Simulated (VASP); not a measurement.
# BPWSeS (an interface model) in VASP: a series of runs

Runs on BPWSeS (an interface model). Level: PBEsol+D4. Tasks: single point, relaxation of the atoms.

Program: VASP 6.6.1. These are calculated values, not measurements. Logs are shortened: lines on timing, memory, paths and dates and some standing lists are left out, and cuts for length are marked.

## (1) Starting point

The cell holds a interface, 5 atoms: a = 3.193 Å, b = 3.193 Å, c = 21.400 Å, α = 90.00°, β = 90.00°, γ = 120.00°.

The cell was built by a generator and needn't be a form met in nature.

## (2) Single point, PBEsol+D4

The input, INCAR:

```
SYSTEM = BPWSeS
ALGO = Normal
DIPOL = 0.5 0.5 0.514
EDIFF = 1E-6
ENCUT = 520
GGA = PS
IDIPOL = 3
ISIF = 2
ISMEAR = 0
IVDW = 13
LASPH = .True.
LCHARG = .True.
LDIPOL = .True.
LELF = .True.
LREAL = .False.
LVACPOTAV = .True.
LVHAR = .True.
LWAVE = .False.
NBANDS = 25
NELM = 100
PREC = Accurate
SIGMA = 0.04
```

The input, KPOINTS:

```
k-points
0
Gamma
  12 12 1
  0 0 0
```

The input, POSCAR:

```
BPWSeS
1.0
    3.1925110286      0.0000000000      0.0000000000
   -1.5962555143      2.7647956526      0.0000000000
    0.0000000000      0.0000000000     21.4000000000
S W Se B P
1 1 1 1 1
Direct
    0.6666666667      0.3333333333      0.3495911162
    0.3333333333      0.6666666667      0.4213893482
    0.6666666667      0.3333333333      0.5013992629
    0.0000000000      0.0000000000      0.6497190073
    0.3333333333      0.6666666667      0.6493965925
```

Potentials or basis: VASP PAW PBE potentials, release 64 (S, W_sv, Se, B, P).

Run with:

```sh
cat potpaw_PBE.64/S/POTCAR potpaw_PBE.64/W_sv/POTCAR potpaw_PBE.64/Se/POTCAR potpaw_PBE.64/B/POTCAR potpaw_PBE.64/P/POTCAR > POTCAR
mpirun -np 1 vasp_std > vasp.out
```

OUTCAR:

```text
SYSTEM = BPWSeS
   EDIFF = 1E-6
   ENCUT = 520
   GGA = PS
   ISIF = 2
   ISMEAR = 0
   IVDW = 13
   LASPH = .True.
   LREAL = .False.
   NELM = 100
   PREC = Accurate

 ion  position               nearest neighbor table
   1  0.667  0.333  0.350-   2 2.40   2 2.40   2 2.40
   2  0.333  0.667  0.421-   1 2.40   1 2.40   1 2.40   3 2.52   3 2.52   3 2.52
   3  0.667  0.333  0.501-   2 2.52   2 2.52   2 2.52
   4  0.000  0.000  0.650-   5 1.84   5 1.84   5 1.84
   5  0.333  0.667  0.649-   4 1.84   4 1.84   4 1.84

  LATTYP: Found a hexagonal cell.
 ALAT       =     3.1925110286
 C/A-ratio  =     6.7031874936

  Lattice vectors:

 A1 = (   3.1925110286,   0.0000000000,   0.0000000000)
 A2 = (  -1.5962555143,   2.7647956526,   0.0000000000)
 A3 = (   0.0000000000,   0.0000000000,  21.4000000000)

Analysis of symmetry for initial positions (statically):
=====================================================================
 Subroutine PRICEL returns:
 Original cell was already a primitive cell.

 Routine SETGRP: Setting up the symmetry group for a
 hexagonal supercell.

 Subroutine GETGRP returns: Found  6 space group operations
 (whereof  6 operations were pure point group operations)
 out of a pool of 24 trial point group operations.

The static configuration has the point symmetry C_3v.

Analysis of symmetry for dynamics (positions and initial velocities):
=====================================================================
 Subroutine PRICEL returns:
 Original cell was already a primitive cell.

 Routine SETGRP: Setting up the symmetry group for a
 hexagonal supercell.

 Subroutine GETGRP returns: Found  6 space group operations
 (whereof  6 operations were pure point group operations)
 out of a pool of 24 trial point group operations.

The dynamic configuration has the point symmetry C_3v.

 Subroutine INISYM returns: Found  6 space group operations
 (whereof  6 operations are pure point group operations),
 and found     1 'primitive' translations

----------------------------------------------------------------------------------------

                                     Primitive cell

  volume of cell :     188.8901

  direct lattice vectors                    reciprocal lattice vectors
     3.192511029  0.000000000  0.000000000     0.313233060  0.180845192  0.000000000
    -1.596255514  2.764795653  0.000000000     0.000000000  0.361690384  0.000000000
     0.000000000  0.000000000 21.400000000     0.000000000  0.000000000  0.046728972

  length of vectors
     3.192511029  3.192511029 21.400000000     0.361690384  0.361690384  0.046728972

  position of ions in fractional coordinates (direct lattice)
     0.666666667  0.333333333  0.349591116
     0.333333333  0.666666667  0.421389348
     0.666666667  0.333333333  0.501399263
     0.000000000  0.000000000  0.649719007
     0.333333333  0.666666667  0.649396592

  ion indices of the primitive-cell ions
   primitive index   ion index
                 1           1
                 2           2
                 3           3
                 4           4
                 5           5

----------------------------------------------------------------------------------------

 KPOINTS: k-points

Automatic generation of k-mesh.
 Grid dimensions read from file:
 generate k-points for:   12   12    1

 Generating k-lattice:

  Cartesian coordinates                     Fractional coordinates (reciprocal lattice)
     0.026102755  0.015070433  0.000000000     0.083333333  0.000000000  0.000000000
     0.000000000  0.030140865  0.000000000     0.000000000  0.083333333  0.000000000
     0.000000000  0.000000000  0.046728972     0.000000000  0.000000000  1.000000000

  Length of vectors
     0.030140865  0.030140865  0.046728972

  Shift w.r.t. Gamma in fractional coordinates (k-lattice)
     0.000000000  0.000000000  0.000000000

 Subroutine IBZKPT returns following result:
 ===========================================

 Found     19 irreducible k-points:

 Following reciprocal coordinates:
            Coordinates               Weight
  0.000000  0.000000  0.000000      1.000000
  0.083333  0.000000  0.000000      6.000000
  0.166667  0.000000  0.000000      6.000000
  0.250000  0.000000  0.000000      6.000000
  0.333333  0.000000  0.000000      6.000000
  0.416667  0.000000  0.000000      6.000000
[... 11 lines left out ...]
  0.333333  0.250000  0.000000     12.000000
  0.333333  0.333333  0.000000      2.000000
   k-points           NKPTS =     19   k-points in BZ     NKDIM =     19   number of bands    NBANDS=     25
   number of dos      NEDOS =    301   number of ions     NIONS =      5
   total plane-waves  NPLWV =  92160
   dimension x,y,z NGX =    24 NGY =   24 NGZ =  160
   dimension x,y,z NGXF=    48 NGYF=   48 NGZF=  320
   ions per type =               1   1   1   1   1
   NGX,Y,Z   is equivalent  to a cutoff of  12.50, 12.50, 12.43 a.u.
   NGXF,Y,Z  is equivalent  to a cutoff of  25.00, 25.00, 24.86 a.u.
 SYSTEM =  BPWSeS
   PREC   = accura    normal or accurate (medium, high low for compatibility)
   ISTART =      0    job   : 0-new  1-cont  2-samecut
   ICHARG =      2    charge: 1-file 2-atom 10-const
   ISPIN  =      1    spin polarized calculation?
   LNONCOLLINEAR =      F non collinear calculations
   LSORBIT =      F    spin-orbit coupling
   LASPH  =      T    aspherical Exc in radial PAW
   ENCUT  =  520.0 eV  38.22 Ry    6.18 a.u.   5.94  5.94 39.79*2*pi/ulx,y,z
   NELM   =    100;   NELMIN=  2; NELMDL= -5     # of ELM steps
   EDIFF  = 0.1E-05   stopping-criterion for ELM
   LREAL  =      F    real-space projection
   EDIFFG = 0.1E-04   stopping-criterion for IOM
   NSW    =      0    number of steps for IOM
   IBRION =     -1    ionic relax: 0-MD 1-quasi-New 2-CG
   NFREE  =      0    steps in history (QN), initial steepest desc. (CG)
   ISIF   =      2    stress and relaxation
   ISYM   =      2    0-nonsym 1-usesym 2-fastsym
   POTIM  = 0.5000    time-step for ionic-motion
   TEBEG  =    0.0;   TEEND  =   0.0 temperature during run
   PSTRESS=    0.0 pullay stress
   NELECT =      34.0000    total number of electrons
   NUPDOWN=      -1.0000    fix difference up-down
   EMIN   =  10.00;   EMAX   =-10.00  energy-range for DOS
   EFERMI =   0.00;   METHOD = LEGACY
   ISMEAR =     0;   SIGMA  =   0.04  broadening in eV -4-tet -1-fermi 0-gaus
   EFERMI_NEDOS =   21; number of points for ismear=-14 and -15
   IALGO  =     38    algorithm
   IMIX   =      4    mixing-type and parameters
     AMIX     =   0.40;   BMIX     =  1.00
     AMIX_MAG =   1.60;   BMIX_MAG =  1.00
  volume/ion in A,a.u.               =      37.78       254.94
  Fermi-wavevector in a.u.,A,eV,Ry     =   0.924339  1.746748 11.624859  0.854403
  Thomas-Fermi vector in A             =   2.050074
   LORBIT       =      0    0 simple, 1 ext, 2 COOP (PROOUT), +10 PAW based schemes
   GGA     = PS    functional components
   LHFCALC =     F    Hartree Fock is set to
   AEXX    =    0.0000 exact exchange contribution
   IVDW    =    13    specifies the selected vdW correction
   LEPSILON=     F    determine dielectric tensor
   LRPA    =     F    only Hartree local field effects (RPA)
 non-spin polarized calculation
 Gauss-broadening in eV      SIGMA  =   0.04
  energy-cutoff  :      520.00
  volume of cell :      188.89
 maximum number of plane-waves:      5136
 NGX is ok and might be reduce to    24
   NGX = 11   NGY = 11   NGZ = 79

 dipolmoment           0.000000      0.000000      0.012809 electrons x Angstroem

 number of electron      34.0000002 magnetization

 dipolmoment           0.000000      0.000000     -0.034130 electrons x Angstroem

 Free energy of the ion-electron system (eV)
  ---------------------------------------------------
  ext. energy  EPLUGINS =         0.00000000
  ---------------------------------------------------
  free energy    TOTEN  =       -36.96126666 eV

  energy without entropy =      -36.96126666  energy(sigma->0) =      -36.96126666

 E-fermi :  -0.2368     XC(G=0):  -5.2694

 val. band max:       -0.4471613235   @ k =   0.3333   0.3333   0.0000
 cond. band min:       0.3625968705   @ k =   0.3333   0.3333   0.0000
 fundamental gap:      0.8097581940
 Fermi energy:        -0.2367764435

 k-point     1 :       0.0000    0.0000    0.0000
  band No.  band energies     occupation
      1     -74.2097      2.00000
      2     -38.4916      2.00000
      3     -38.3082      2.00000
      4     -38.3082      2.00000
      5     -15.3499      2.00000
      6     -14.2665      2.00000
[... 17 lines left out ...]
     24       4.2359      0.00000
     25       4.9266      0.00000

 k-point     2 :       0.0833    0.0000    0.0000
  band No.  band energies     occupation
      1     -74.2086      2.00000
      2     -38.4875      2.00000
      3     -38.3304      2.00000
      4     -38.3133      2.00000
      5     -15.2339      2.00000
      6     -14.1613      2.00000
[... 17 lines left out ...]
     24       4.6702      0.00000
     25       5.1822      0.00000

 k-point     3 :       0.1667    0.0000    0.0000
  band No.  band energies     occupation
      1     -74.2056      2.00000
      2     -38.4762      2.00000
      3     -38.3908      2.00000
      4     -38.3274      2.00000
      5     -14.9009      2.00000
      6     -13.8541      2.00000
[... 412 lines left out ...]
 k-point    18 :       0.3333    0.2500    0.0000
  band No.  band energies     occupation
      1     -74.1921      2.00000
      2     -38.5762      2.00000
      3     -38.4789      2.00000
      4     -38.4240      2.00000
      5     -12.8637      2.00000
      6     -12.6336      2.00000
[... 17 lines left out ...]
     24       6.2074      0.00000
     25       6.5068      0.00000

 k-point    19 :       0.3333    0.3333    0.0000
  band No.  band energies     occupation
      1     -74.1915      2.00000
      2     -38.5505      2.00000
      3     -38.5182      2.00000
      4     -38.4219      2.00000
      5     -12.7658      2.00000
      6     -12.5764      2.00000
[... 17 lines left out ...]
     24       6.3949      0.00000
     25       6.6668      0.00000

------------------------ aborting loop because EDIFF is reached ----------------------------------------

  DFT-D4 for vdW energy calculation

  Edisp (eV):   -0.91309

  FORCE on cell =-STRESS in cart. coord.  units (eV):
  Direction    XX          YY          ZZ          XY          YZ          ZX
  --------------------------------------------------------------------------------------
  -------------------------------------------------------------------------------------
  Total      -0.07734    -0.07734     0.11718     0.00000     0.00000     0.00000
  in kB      -0.65600    -0.65600     0.99392     0.00000     0.00000     0.00000
  external pressure =       -0.11 kB  Pullay stress =        0.00 kB

 VOLUME and BASIS-vectors are now :
 -----------------------------------------------------------------------------
  energy-cutoff  :      520.00
  volume of cell :      188.89
      direct lattice vectors                 reciprocal lattice vectors
     3.192511029  0.000000000  0.000000000     0.313233060  0.180845192  0.000000000
    -1.596255514  2.764795653  0.000000000     0.000000000  0.361690384  0.000000000
     0.000000000  0.000000000 21.400000000     0.000000000  0.000000000  0.046728972

 POSITION                                       TOTAL-FORCE (eV/Angst)
 -----------------------------------------------------------------------------------
      1.59626      0.92160      7.48125        -0.000000     -0.000000     -0.020628
     -0.00000      1.84320      9.01773         0.000000      0.000000     -0.043980
      1.59626      0.92160     10.72994        -0.000000     -0.000000      0.062797
      0.00000      0.00000     13.90399         0.000000     -0.000000      0.000551
     -0.00000      1.84320     13.89709         0.000000      0.000000      0.001261
 -----------------------------------------------------------------------------------
    total drift:                                0.000000      0.000000     -0.000302

  FREE ENERGIE OF THE ION-ELECTRON SYSTEM (eV)
  ---------------------------------------------------
  free  energy   TOTEN  =       -37.8743589609 eV

  energy  without entropy=      -37.8743589609  energy(sigma->0) =      -37.87435896

 vacuum level on the upper side and lower side of the slab         4.743         5.441
```

Wall time 87 s (1 thread of AMD EPYC 9R45 (Zen 5), shared host); peak memory 0.33 GiB.

Results:

```
Free energy                            : -37.8744 eV
Largest force                          : 0.063 eV/Å
Band gap on the k mesh                 : 0.81 eV, direct
Dispersion energy per atom             : -0.183 eV
Ionisation potential of the upper face : 5.19 eV
```

Forces on the atoms (eV/Å):
```
S    0.000  0.000 -0.021
W    0.000  0.000 -0.044
Se   0.000  0.000  0.063
B    0.000  0.000  0.001
P    0.000  0.000  0.001
```

Caveat: the PAW data sets were made with another functional, which shifts forces and pressure a little; spin-orbit coupling is left out, which moves the levels of the heavy elements. As with any semilocal functional, this PBEsol gap is likely too small.

[end of part 1 of 2]
